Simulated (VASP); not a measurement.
These are PBE GGA, VASP's PBE PAW potentials (set 64) (plane waves; VASP) values and carry that method's errors.

The input files of a VASP run:

KPOINTS:
```
Automatic mesh
0
Gamma
9 9 9
0 0 0
```

**INCAR**
```
SIGMA=0.05
GGA=PE
EDIFF=1E-6   # SCF stop (eV)
LASPH=.True.
NELM=100   # most electronic steps
LWAVE=.False.
ISMEAR=0   # Gaussian
SYSTEM=SnO
LMAXMIX=4   # l cut-off of mixed one-centre charges
ENCUT=520   # plane-wave cut-off (eV)
LREAL=.False.
ALGO=Normal
IBRION=2   # conjugate gradients
PREC=Accurate
NSW=60
EDIFFG=-0.01
ISIF=3
LCHARG=.False.
```

**POSCAR**
```
SnO
1.0
  2.6650000000   0.0000000000   0.0000000000
  0.0000000000   2.6650000000   0.0000000000
  0.0000000000   0.0000000000   2.6650000000
Sn O
1 1
Direct
  0.0000000000   0.0000000000   0.0000000000
  0.5000000000   0.5000000000   0.5000000000
```

POTCAR, in this order: Sn_d O (PBE.64 set). Program: vasp_std.

Output

File OUTCAR:
```
 ion  position               nearest neighbor table
   1  0.000  0.000  0.000-   2 2.31   2 2.31   2 2.31   2 2.31   2 2.31   2 2.31   2 2.31   2 2.31
  LATTYP: Found a simple cubic cell.
 ALAT       =     2.6650000000
 Subroutine PRICEL returns:
 Original cell was already a primitive cell.
 Subroutine GETGRP returns: Found 48 space group operations
The static configuration has the point symmetry O_h .
The dynamic configuration has the point symmetry O_h .
 Subroutine INISYM returns: Found 48 space group operations
 Subroutine IBZKPT returns following result:
 Found     35 irreducible k-points:

 Following reciprocal coordinates:
            Coordinates               Weight
  0.000000  0.000000  0.000000      1.000000
  0.111111  0.000000  0.000000      6.000000
  0.222222  0.000000  0.000000      6.000000
  0.333333  0.000000  0.000000      6.000000
  0.444444  0.000000  0.000000      6.000000
  0.111111  0.111111  0.000000     12.000000
  0.222222  0.111111  0.000000     24.000000
  0.333333  0.111111  0.000000     24.000000
  0.444444  0.111111  0.000000     24.000000
  0.222222  0.222222  0.000000     12.000000
...
```

### OSZICAR
```
       N       E                     dE             d eps       ncg     rms          rms(c)
DAV:   1     0.142455337979E+03    0.14246E+03   -0.10844E+04  1082   0.255E+03
DAV:   2     0.125829379558E+01   -0.14120E+03   -0.13604E+03  1106   0.454E+02
DAV:   3    -0.786344051283E+01   -0.91217E+01   -0.90704E+01  1166   0.106E+02
DAV:   4    -0.800553046951E+01   -0.14209E+00   -0.14207E+00  1130   0.133E+01
DAV:   5    -0.800861915685E+01   -0.30887E-02   -0.30887E-02  1214   0.194E+00    0.842E+00
DAV:   6    -0.644005284792E+01    0.15686E+01   -0.71237E+00  1362   0.437E+01    0.358E+00
DAV:   7    -0.642269674589E+01    0.17356E-01   -0.44818E-01  1010   0.701E+00    0.159E+00
DAV:   8    -0.640696568560E+01    0.15731E-01   -0.57836E-02  1166   0.254E+00    0.367E-01
DAV:   9    -0.640417191239E+01    0.27938E-02   -0.82090E-03  1366   0.167E+00    0.568E-02
DAV:  10    -0.640425198503E+01   -0.80073E-04   -0.70819E-04  1028   0.231E-01    0.301E-02
DAV:  11    -0.640424865304E+01    0.33320E-05   -0.19866E-05  1398   0.529E-02    0.142E-02
DAV:  12    -0.640424923471E+01   -0.58167E-06   -0.85927E-06  1148   0.409E-02
   1 F= -.64042492E+01 E0= -.64038260E+01  d E =-.640425E+01
       N       E                     dE             d eps       ncg     rms          rms(c)
DAV:   1    -0.174020574512E+03   -0.16762E+03   -0.69224E+03  1268   0.175E+03    0.890E+01
DAV:   2    -0.235425069798E+02    0.15048E+03   -0.51769E+02  1314   0.195E+02    0.228E+01
DAV:   3    -0.925444810049E+01    0.14288E+02   -0.42140E+01  1284   0.659E+01    0.124E+01
DAV:   4    -0.705267147608E+01    0.22018E+01   -0.18849E+01  1280   0.296E+01    0.974E+00
DAV:   5    -0.554277670821E+01    0.15099E+01   -0.11787E+01  1226   0.157E+01    0.265E+00
DAV:   6    -0.533904047932E+01    0.20374E+00   -0.58729E-01  1132   0.905E+00    0.971E-01
DAV:   7    -0.532077950344E+01    0.18261E-01   -0.12538E-01  1082   0.295E+00    0.395E-01
DAV:   8    -0.531959072786E+01    0.11888E-02   -0.28795E-03  1082   0.494E-01    0.223E-01
DAV:   9    -0.531873722446E+01    0.85350E-03   -0.27209E-03  1034   0.399E-01    0.136E-02
DAV:  10    -0.531874443760E+01   -0.72131E-05   -0.26231E-05  1094   0.366E-02    0.702E-03
DAV:  11    -0.531874616662E+01   -0.17290E-05   -0.66086E-06  1142   0.366E-02    0.228E-03
DAV:  12    -0.531874622457E+01   -0.57958E-07   -0.51503E-07   556   0.715E-03
   2 F= -.53187462E+01 E0= -.53187461E+01  d E =0.108550E+01
       N       E                     dE             d eps       ncg     rms          rms(c)
DAV:   1    -0.795574910394E+02   -0.74239E+02   -0.98806E+02  1172   0.316E+02    0.587E+01
DAV:   2    -0.145938901931E+02    0.64964E+02   -0.24898E+02  1188   0.422E+02    0.151E+01
DAV:   3    -0.107753604480E+02    0.38185E+01   -0.20688E+01  1302   0.642E+01    0.878E+00
DAV:   4    -0.983491265974E+01    0.94045E+00   -0.29588E+00  1414   0.175E+01    0.378E+00
DAV:   5    -0.965354157351E+01    0.18137E+00   -0.61812E-01  1436   0.104E+01    0.813E-01
DAV:   6    -0.964519712261E+01    0.83445E-02   -0.63744E-02  1354   0.417E+00    0.250E-01
DAV:   7    -0.964719048422E+01   -0.19934E-02   -0.89573E-03  1106   0.134E+00    0.130E-01
DAV:   8    -0.964655479034E+01    0.63569E-03   -0.23818E-03  1172   0.953E-01    0.216E-02
DAV:   9    -0.964657840464E+01   -0.23614E-04   -0.15642E-04  1190   0.180E-01    0.193E-02
DAV:  10    -0.964656950087E+01    0.89038E-05   -0.46453E-05  1208   0.128E-01    0.279E-03
DAV:  11    -0.964656986780E+01   -0.36693E-06   -0.84372E-07   622   0.137E-02
   3 F= -.96465699E+01 E0= -.96465699E+01  d E =-.324232E+01
       N       E                     dE             d eps       ncg     rms          rms(c)
DAV:   1    -0.100134632340E+02   -0.36689E+00   -0.64618E+00  1178   0.428E+01    0.370E+00
DAV:   2    -0.975885279781E+01    0.25461E+00   -0.10167E+00  1070   0.121E+01    0.138E+00
DAV:   3    -0.970701315386E+01    0.51840E-01   -0.17504E-01  1408   0.629E+00    0.733E-01
DAV:   4    -0.969267648783E+01    0.14337E-01   -0.42386E-02  1284   0.348E+00    0.117E-01
DAV:   5    -0.969181818911E+01    0.85830E-03   -0.32450E-03  1104   0.740E-01    0.578E-02
DAV:   6    -0.969174306240E+01    0.75127E-04   -0.38862E-04  1410   0.186E-01    0.183E-02
DAV:   7    -0.969174230139E+01    0.76101E-06   -0.22726E-05   980   0.553E-02    0.284E-03
DAV:   8    -0.969174281469E+01   -0.51330E-06   -0.71202E-07   620   0.106E-02
   4 F= -.96917428E+01 E0= -.96917428E+01  d E =-.328749E+01
       N       E                     dE             d eps       ncg     rms          rms(c)
DAV:   1    -0.979814214546E+01   -0.10640E+00   -0.20426E+00  1178   0.249E+01    0.204E+00
DAV:   2    -0.971791470799E+01    0.80227E-01   -0.29213E-01  1082   0.671E+00    0.738E-01
DAV:   3    -0.970280879287E+01    0.15106E-01   -0.47310E-02  1400   0.348E+00    0.395E-01
DAV:   4    -0.969860855544E+01    0.42002E-02   -0.12273E-02  1278   0.186E+00    0.572E-02
DAV:   5    -0.969835891955E+01    0.24964E-03   -0.79334E-04  1106   0.375E-01    0.237E-02
DAV:   6    -0.969834470767E+01    0.14212E-04   -0.59601E-05  1430   0.789E-02    0.108E-02
DAV:   7    -0.969834516217E+01   -0.45451E-06   -0.70897E-06   998   0.335E-02
   5 F= -.96983452E+01 E0= -.96983452E+01  d E =-.329410E+01
```

OUTCAR:
```
------------------------ aborting loop because EDIFF is reached ----------------------------------------
  FORCE on cell =-STRESS in cart. coord.  units (eV):
  Direction    XX          YY          ZZ          XY          YZ          ZX
  --------------------------------------------------------------------------------------
  Total        0.0114190      0.0114190      0.0114190      0.0000000      0.0000000     -0.0000000
  in kB        0.6229149      0.6229149      0.6229149      0.0000000      0.0000000     -0.0000000
  external PRESSURE =       0.6229149 kB  Pullay stress =       0.0000000 kB
  volume of cell :       29.37
      direct lattice vectors                 reciprocal lattice vectors
     3.085338574 -0.000000000  0.000000000     0.324113538  0.000000000  0.000000000
    -0.000000000  3.085338574  0.000000000     0.000000000  0.324113538  0.000000000
    -0.000000000 -0.000000000  3.085338574    -0.000000000 -0.000000000  0.324113538
 POSITION                                       TOTAL-FORCE (eV/Angst)
 -----------------------------------------------------------------------------------
      0.00000      0.00000      0.00000         0.000000      0.000000      0.000000
      1.54267      1.54267      1.54267        -0.000000     -0.000000      0.000000
 -----------------------------------------------------------------------------------
    total drift:                               -0.000000      0.000000      0.000000
  FREE ENERGIE OF THE ION-ELECTRON SYSTEM (eV)
  ---------------------------------------------------
  free  energy   TOTEN  =        -9.6983451622 eV

  energy  without entropy=       -9.6983451607  energy(sigma->0) =       -9.69834516

 reached required accuracy - stopping structural energy minimisation
```
(Selected blocks of OUTCAR.)

CONTCAR:
```
SnO
   1.00000000000000
     3.0853385738172636   -0.0000000000000000    0.0000000000000000
    -0.0000000000000000    3.0853385738172632    0.0000000000000000
    -0.0000000000000000   -0.0000000000000000    3.0853385738172636
  Sn              O
     1     1
Direct
     0.0000000000000000    0.0000000000000000    0.0000000000000000
     0.5000000000000000    0.5000000000000000    0.5000000000000000
```

Energy and stress use the plane-wave basis of the starting cell.

The structure was generated: SnO was put into the CsCl type type (Pm-3m), which need not be its known phase. This run relaxes it. Symmetry was kept, so distortions that lower it aren't found.
